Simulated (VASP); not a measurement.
# SbAs (zincblende type) (F-43m) in VASP: a series of runs

SbAs (zincblende type) is run at these levels: PBE; tasks: single point.

Everything below comes from runs of VASP 6.6.1. Logs are shortened: lines on timing, memory, paths and dates and some standing lists are left out, and cuts for length are marked.

**1. The cell of the first run**

The structure is cubic, space group F-43m (No. 216). The conventional cell has a = 6.495 Å, b = 6.495 Å, c = 6.495 Å, α = 90.00°, β = 90.00°, γ = 90.00°. Within 3.7 Å of As (site symmetry -43m) lie 4 Sb at 2.81 Å. Within 3.7 Å of Sb (site symmetry -43m) lie 4 As at 2.81 Å.

**2. Single point, PBE (34.25 Å³/atom)**

Contents of INCAR:

```
SYSTEM = SbAs
PREC = Accurate
ENCUT = 500
EDIFF = 1E-6
ISMEAR = -1
SIGMA = 0.05
LREAL = .False.
LASPH = .True.
NELM = 120
ALGO = Normal
ISIF = 2
LWAVE = .False.
LCHARG = .True.
GGA = PE
LELF = .True.
LVHAR = .True.
NBANDS = 12
GGA_COMPAT = .False.
```

Contents of KPOINTS:

```
regular mesh
0
Gamma
  9 9 9
  0 0 0
```

Contents of POSCAR:

```
SbAs
1.0
    0.0000000000      3.2474529556      3.2474529556
    3.2474529556      0.0000000000      3.2474529556
    3.2474529556      3.2474529556      0.0000000000
As Sb
1 1
Direct
    0.0000000000      0.0000000000      0.0000000000
    0.2500000000      0.2500000000      0.2500000000
```

Potentials or basis: VASP PAW PBE potentials, release 64 (As, Sb).

Launch:

```sh
cat potpaw_PBE.64/As/POTCAR potpaw_PBE.64/Sb/POTCAR > POTCAR
mpirun -np 1 vasp_std > vasp.out
```

OUTCAR:

```text
SYSTEM = SbAs
   PREC = Accurate
   ENCUT = 500
   EDIFF = 1E-6
   ISMEAR = -1
   LREAL = .False.
   LASPH = .True.
   NELM = 120
   ISIF = 2
   GGA = PE

 ion  position               nearest neighbor table
   1  0.000  0.000  0.000-   2 2.81   2 2.81   2 2.81   2 2.81
   2  0.250  0.250  0.250-   1 2.81   1 2.81   1 2.81   1 2.81

  LATTYP: Found a face centered cubic cell.
 ALAT       =     6.4949059112

  Lattice vectors:

 A1 = (   0.0000000000,   3.2474529556,   3.2474529556)
 A2 = (   3.2474529556,   0.0000000000,   3.2474529556)
 A3 = (   3.2474529556,   3.2474529556,   0.0000000000)

Analysis of symmetry for initial positions (statically):
=====================================================================
 Subroutine PRICEL returns:
 Original cell was already a primitive cell.

 Routine SETGRP: Setting up the symmetry group for a
 face centered cubic supercell.

 Subroutine GETGRP returns: Found 24 space group operations
 (whereof 24 operations were pure point group operations)
 out of a pool of 48 trial point group operations.

The static configuration has the point symmetry T_d .

Analysis of symmetry for dynamics (positions and initial velocities):
=====================================================================
 Subroutine PRICEL returns:
 Original cell was already a primitive cell.

 Routine SETGRP: Setting up the symmetry group for a
 face centered cubic supercell.

 Subroutine GETGRP returns: Found 24 space group operations
 (whereof 24 operations were pure point group operations)
 out of a pool of 48 trial point group operations.

The dynamic configuration has the point symmetry T_d .

 Subroutine INISYM returns: Found 24 space group operations
 (whereof 24 operations are pure point group operations),
 and found     1 'primitive' translations

----------------------------------------------------------------------------------------

                                     Primitive cell

  volume of cell :      68.4950

  direct lattice vectors                    reciprocal lattice vectors
     0.000000000  3.247452956  3.247452956    -0.153966819  0.153966819  0.153966819
     3.247452956  0.000000000  3.247452956     0.153966819 -0.153966819  0.153966819
     3.247452956  3.247452956  0.000000000     0.153966819  0.153966819 -0.153966819

  length of vectors
     4.592592013  4.592592013  4.592592013     0.266678352  0.266678352  0.266678352

  position of ions in fractional coordinates (direct lattice)
     0.000000000  0.000000000  0.000000000
     0.250000000  0.250000000  0.250000000

  ion indices of the primitive-cell ions
   primitive index   ion index
                 1           1
                 2           2

----------------------------------------------------------------------------------------

 KPOINTS: regular mesh

Automatic generation of k-mesh.
 Grid dimensions read from file:
 generate k-points for:    9    9    9

 Generating k-lattice:

  Cartesian coordinates                     Fractional coordinates (reciprocal lattice)
    -0.017107424  0.017107424  0.017107424     0.111111111  0.000000000  0.000000000
     0.017107424 -0.017107424  0.017107424     0.000000000  0.111111111  0.000000000
     0.017107424  0.017107424 -0.017107424     0.000000000  0.000000000  0.111111111

  Length of vectors
     0.029630928  0.029630928  0.029630928

  Shift w.r.t. Gamma in fractional coordinates (k-lattice)
     0.000000000  0.000000000  0.000000000

 Subroutine IBZKPT returns following result:
 ===========================================

 Found     35 irreducible k-points:

 Following reciprocal coordinates:
            Coordinates               Weight
  0.000000  0.000000  0.000000      1.000000
  0.111111  0.000000  0.000000      8.000000
  0.222222  0.000000  0.000000      8.000000
  0.333333  0.000000  0.000000      8.000000
  0.444444  0.000000  0.000000      8.000000
  0.111111  0.111111  0.000000      6.000000
[... 16 lines left out ...]
 -0.333333  0.333333  0.000000     12.000000
  0.444444  0.444444  0.000000      6.000000
 [... further k-points ...]
   k-points           NKPTS =     35   k-points in BZ     NKDIM =     35   number of bands    NBANDS=     12
   number of dos      NEDOS =    301   number of ions     NIONS =      2
   total plane-waves  NPLWV =  46656
   dimension x,y,z NGX =    36 NGY =   36 NGZ =   36
   dimension x,y,z NGXF=    72 NGYF=   72 NGZF=   72
   ions per type =               1   1
   NGX,Y,Z   is equivalent  to a cutoff of  13.03, 13.03, 13.03 a.u.
   NGXF,Y,Z  is equivalent  to a cutoff of  26.06, 26.06, 26.06 a.u.
 SYSTEM =  SbAs
   PREC   = accura    normal or accurate (medium, high low for compatibility)
   ISTART =      0    job   : 0-new  1-cont  2-samecut
   ICHARG =      2    charge: 1-file 2-atom 10-const
   ISPIN  =      1    spin polarized calculation?
   LNONCOLLINEAR =      F non collinear calculations
   LSORBIT =      F    spin-orbit coupling
   LASPH  =      T    aspherical Exc in radial PAW
   ENCUT  =  500.0 eV  36.75 Ry    6.06 a.u.   8.37  8.37  8.37*2*pi/ulx,y,z
   NELM   =    120;   NELMIN=  2; NELMDL= -5     # of ELM steps
   EDIFF  = 0.1E-05   stopping-criterion for ELM
   LREAL  =      F    real-space projection
   EDIFFG = 0.1E-04   stopping-criterion for IOM
   NSW    =      0    number of steps for IOM
   IBRION =     -1    ionic relax: 0-MD 1-quasi-New 2-CG
   NFREE  =      0    steps in history (QN), initial steepest desc. (CG)
   ISIF   =      2    stress and relaxation
   ISYM   =      2    0-nonsym 1-usesym 2-fastsym
   POTIM  = 0.5000    time-step for ionic-motion
   TEBEG  =    0.0;   TEEND  =   0.0 temperature during run
   PSTRESS=    0.0 pullay stress
   NELECT =      10.0000    total number of electrons
   NUPDOWN=      -1.0000    fix difference up-down
   EMIN   =  10.00;   EMAX   =-10.00  energy-range for DOS
   EFERMI =   0.00;   METHOD = LEGACY
   ISMEAR =    -1;   SIGMA  =   0.05  broadening in eV -4-tet -1-fermi 0-gaus
   EFERMI_NEDOS =   21; number of points for ismear=-14 and -15
   IALGO  =     38    algorithm
   IMIX   =      4    mixing-type and parameters
     AMIX     =   0.40;   BMIX     =  1.00
     AMIX_MAG =   1.60;   BMIX_MAG =  1.00
  volume/ion in A,a.u.               =      34.25       231.11
  Fermi-wavevector in a.u.,A,eV,Ry     =   0.862029  1.628999 10.110412  0.743094
  Thomas-Fermi vector in A             =   1.979771
   LORBIT       =      0    0 simple, 1 ext, 2 COOP (PROOUT), +10 PAW based schemes
   GGA     = PE    functional components
   LHFCALC =     F    Hartree Fock is set to
   AEXX    =    0.0000 exact exchange contribution
   IVDW    =     0    specifies the selected vdW correction
   LEPSILON=     F    determine dielectric tensor
   LRPA    =     F    only Hartree local field effects (RPA)
 non-spin polarized calculation
  energy-cutoff  :      500.00
  volume of cell :       68.49
 maximum number of plane-waves:      1807
 NGX is ok and might be reduce to    36
   NGX = 17   NGY = 17   NGZ = 17

 number of electron      10.0000000 magnetization

 number of electron       9.9999999 magnetization

 Free energy of the ion-electron system (eV)
  ---------------------------------------------------
  ext. energy  EPLUGINS =         0.00000000
  ---------------------------------------------------
  free energy    TOTEN  =        -8.21688432 eV

  energy without entropy =       -8.20103422  energy(sigma->0) =       -8.20895927

 E-fermi :   3.7687     XC(G=0):  -8.3191

 val. band max:        3.7592332225   @ k =  -0.3333   0.4444   0.1111
 cond. band min:       3.7966437207   @ k =   0.4444   0.3333   0.0000
 fundamental gap:      0.0374104982
 Fermi energy:         3.7686656618

 k-point     1 :       0.0000    0.0000    0.0000
  band No.  band energies     occupation
      1      -8.8854      2.00000
      2      -1.7712      2.00000
      3       1.8562      2.00000
      4       1.8562      2.00000
      5       1.8562      2.00000
      6       4.4638      0.00000
      7       4.4638      0.00000
      8       4.4638      0.00000
      9       8.2502      0.00000
     10      10.9086      0.00000
     11      10.9086      0.00000
     12      12.2667      0.00000

 k-point     2 :       0.1111    0.0000    0.0000
  band No.  band energies     occupation
      1      -8.7922      2.00000
      2      -2.1866      2.00000
      3       1.7148      2.00000
      4       1.7148      2.00000
      5       1.8908      2.00000
      6       4.6709      0.00000
      7       4.6709      0.00000
      8       4.6846      0.00000
      9       8.7378      0.00000
     10      10.4821      0.00000
     11      10.4821      0.00000
     12      11.8828      0.00000

 k-point     3 :       0.2222    0.0000    0.0000
  band No.  band energies     occupation
      1      -8.5261      2.00000
      2      -3.0975      2.00000
      3       1.4270      2.00000
      4       1.4270      2.00000
      5       1.7686      2.00000
      6       5.0929      0.00000
      7       5.0929      0.00000
      8       5.4985      0.00000
      9       9.6109      0.00000
     10      10.1785      0.00000
     11      10.1785      0.00000
     12      11.6710      0.00000
[... 286 lines left out ...]
 k-point    23 :      -0.3333    0.3333    0.0000
  band No.  band energies     occupation
      1      -7.2653      2.00000
      2      -5.3433      2.00000
      3      -0.6175      2.00000
      4       0.5075      2.00000
      5       3.2701      1.99991
      6       5.8070      0.00000
      7       6.8333      0.00000
      8       6.9587      0.00000
      9       8.8469      0.00000
     10      10.5699      0.00000
     11      12.3155      0.00000
     12      14.0960      0.00000

 k-point    24 :       0.4444    0.4444    0.0000
  band No.  band energies     occupation
      1      -7.1668      2.00000
      2      -5.4834      2.00000
      3       0.0849      2.00000
      4       0.0849      2.00000
      5       3.1439      1.99999
      6       3.4139      1.99834
      7       8.3161      0.00000
      8       8.3161      0.00000
      9       9.7613      0.00000
     10      11.3888      0.00000
     11      13.2480      0.00000
     12      13.2538      0.00000

 [... further k-points ...]

------------------------ aborting loop because EDIFF is reached ----------------------------------------

  FORCE on cell =-STRESS in cart. coord.  units (eV):
  Direction    XX          YY          ZZ          XY          YZ          ZX
  --------------------------------------------------------------------------------------
  -------------------------------------------------------------------------------------
  Total        0.4623760      0.4623760      0.4623760     -0.0000000      0.0000000      0.0000000
  in kB       10.8155165     10.8155165     10.8155165     -0.0000000      0.0000000      0.0000000
  external PRESSURE =      10.8155165 kB  Pullay stress =       0.0000000 kB

 VOLUME and BASIS-vectors are now :
 -----------------------------------------------------------------------------
  energy-cutoff  :      500.00
  volume of cell :       68.49
      direct lattice vectors                 reciprocal lattice vectors
     0.000000000  3.247452956  3.247452956    -0.153966819  0.153966819  0.153966819
     3.247452956  0.000000000  3.247452956     0.153966819 -0.153966819  0.153966819
     3.247452956  3.247452956  0.000000000     0.153966819  0.153966819 -0.153966819

 POSITION                                       TOTAL-FORCE (eV/Angst)
 -----------------------------------------------------------------------------------
      0.00000      0.00000      0.00000         0.000000      0.000000      0.000000
      1.62373      1.62373      1.62373        -0.000000     -0.000000     -0.000000
 -----------------------------------------------------------------------------------
    total drift:                               -0.000000     -0.000000     -0.000000

  FREE ENERGIE OF THE ION-ELECTRON SYSTEM (eV)
  ---------------------------------------------------
  free  energy   TOTEN  =        -8.2168843235 eV

  energy  without entropy=       -8.2010342225  energy(sigma->0) =       -8.20895927
```

Run time: 25 s. Hardware: 1 thread of Intel Xeon 8481C, shared host; peak memory 0.21 GiB.

What came out:

```
Free energy            : -8.2169 eV
Pressure               : 1.1 GPa
Band gap on the k mesh : zero (bands 5 and 6 overlap by 0.92 eV)
```

Caveat: spin-orbit coupling is left out, which moves the levels of the heavy elements.

**3. Single point, PBE**

This run uses another cell than the first one, of 35.13 Å³/atom.

Contents of INCAR:

```
  PREC = Accurate
  ENCUT = 500
  EDIFF = 1E-6
  ISMEAR = -1
  SIGMA = 0.05
  LREAL = F
  LASPH = T
  NELM = 120
  ALGO = Normal
  ISIF = 2
  LWAVE = F
  LCHARG = T
  GGA = PE
  LELF = T
  LVHAR = T
  NBANDS = 12
  GGA_COMPAT = F
```

Contents of KPOINTS:

```
regular mesh
0
Gamma
  9 9 9
```

Contents of POSCAR:

```
SbAs
1.0
    0.0000000000      3.2749750556      3.2749750556
    3.2749750556      0.0000000000      3.2749750556
    3.2749750556      3.2749750556      0.0000000000
As Sb
1 1
Direct
    0.0000000000      0.0000000000      0.0000000000
    0.2500000000      0.2500000000      0.2500000000
```

Potentials or basis: VASP PAW PBE potentials, release 64 (As, Sb).

Launch:

```sh
cat potpaw_PBE.64/As/POTCAR potpaw_PBE.64/Sb/POTCAR > POTCAR
mpirun -np 1 vasp_std > vasp.out
```

OUTCAR:

```text
PREC = Accurate
   ENCUT = 500
   EDIFF = 1E-6
   ISMEAR = -1
   LREAL = F
   LASPH = T
   NELM = 120
   ISIF = 2
   GGA = PE

 ion  position               nearest neighbor table
   1  0.000  0.000  0.000-   2 2.84   2 2.84   2 2.84   2 2.84
   2  0.250  0.250  0.250-   1 2.84   1 2.84   1 2.84   1 2.84

  LATTYP: Found a face centered cubic cell.
 ALAT       =     6.5499501112

  Lattice vectors:

[... 545 lines left out ...]
     12      12.9718      0.00000

 [... further k-points ...]

------------------------ aborting loop because EDIFF is reached ----------------------------------------

  FORCE on cell =-STRESS in cart. coord.  units (eV):
  Direction    XX          YY          ZZ          XY          YZ          ZX
  --------------------------------------------------------------------------------------
  -------------------------------------------------------------------------------------
  Total        0.0208128      0.0208128      0.0208128      0.0000000      0.0000000     -0.0000000
  in kB        0.4746651      0.4746651      0.4746651      0.0000000      0.0000000     -0.0000000
  external PRESSURE =       0.4746651 kB  Pullay stress =       0.0000000 kB

 VOLUME and BASIS-vectors are now :
 -----------------------------------------------------------------------------
  energy-cutoff  :      500.00
  volume of cell :       70.25
      direct lattice vectors                 reciprocal lattice vectors
     0.000000000  3.274975056  3.274975056    -0.152672919  0.152672919  0.152672919
     3.274975056  0.000000000  3.274975056     0.152672919 -0.152672919  0.152672919
     3.274975056  3.274975056  0.000000000     0.152672919  0.152672919 -0.152672919

 POSITION                                       TOTAL-FORCE (eV/Angst)
 -----------------------------------------------------------------------------------
      0.00000      0.00000      0.00000        -0.000000      0.000000     -0.000000
      1.63749      1.63749      1.63749         0.000000     -0.000000      0.000000
 -----------------------------------------------------------------------------------
    total drift:                                0.000000      0.000000      0.000000

  FREE ENERGIE OF THE ION-ELECTRON SYSTEM (eV)
  ---------------------------------------------------
  free  energy   TOTEN  =        -8.2229764010 eV

  energy  without entropy=       -8.2082761182  energy(sigma->0) =       -8.21562626
```

OSZICAR:

```text
N       E                     dE             d eps       ncg     rms          rms(c)
DAV:   1     0.262651733729E+02    0.26265E+02   -0.35371E+03   840   0.633E+02
DAV:   2    -0.640948472374E+01   -0.32675E+02   -0.31326E+02  1104   0.999E+01
DAV:   3    -0.829497709024E+01   -0.18855E+01   -0.18761E+01  1068   0.235E+01
DAV:   4    -0.831336211556E+01   -0.18385E-01   -0.18382E-01   920   0.289E+00
DAV:   5    -0.831359115121E+01   -0.22904E-03   -0.22904E-03  1044   0.351E-01    0.292E+00
DAV:   6    -0.822874301033E+01    0.84848E-01   -0.46039E-01   864   0.190E+00    0.186E+00
DAV:   7    -0.822502537930E+01    0.37176E-02   -0.24808E-02   960   0.874E-01    0.842E-01
DAV:   8    -0.822288753134E+01    0.21378E-02   -0.55838E-03   884   0.380E-01    0.931E-02
DAV:   9    -0.822289922898E+01   -0.11698E-04   -0.96354E-04   948   0.133E-01    0.421E-02
DAV:  10    -0.822296590659E+01   -0.66678E-04   -0.98819E-05   892   0.536E-02    0.113E-02
DAV:  11    -0.822297505278E+01   -0.91462E-05   -0.17461E-05   956   0.190E-02    0.306E-03
DAV:  12    -0.822297636924E+01   -0.13165E-05   -0.28185E-06   892   0.844E-03    0.130E-03
DAV:  13    -0.822297640101E+01   -0.31767E-07   -0.19720E-07   536   0.222E-03
   1 F= -.82229764E+01 E0= -.82156263E+01  d E =-.147003E-01
```

stdout:

```text
POSCAR found type information on POSCAR AsSb
 POSCAR found :  2 types and       2 ions
 scaLAPACK will be used
 LDA part: xc-table for (Slater+PW92), standard interpolation
 POSCAR, INCAR and KPOINTS ok, starting setup
 FFT: planning ... GRIDC
 FFT: planning ... GRID_SOFT
 FFT: planning ... GRID
 WAVECAR not read
 entering main loop
```

Run time: 30 s. Hardware: 1 thread of Intel Xeon (Emerald Rapids), shared host; peak memory 0.21 GiB.

What came out:

```
Free energy            : -8.2230 eV
Pressure               : 0.0 GPa
Band gap on the k mesh : zero (bands 5 and 6 overlap by 0.86 eV)
```

Caveat: spin-orbit coupling is left out, which moves the levels of the heavy elements.

The gap in the log of VASP goes by the Fermi energy; the results here count the filled bands.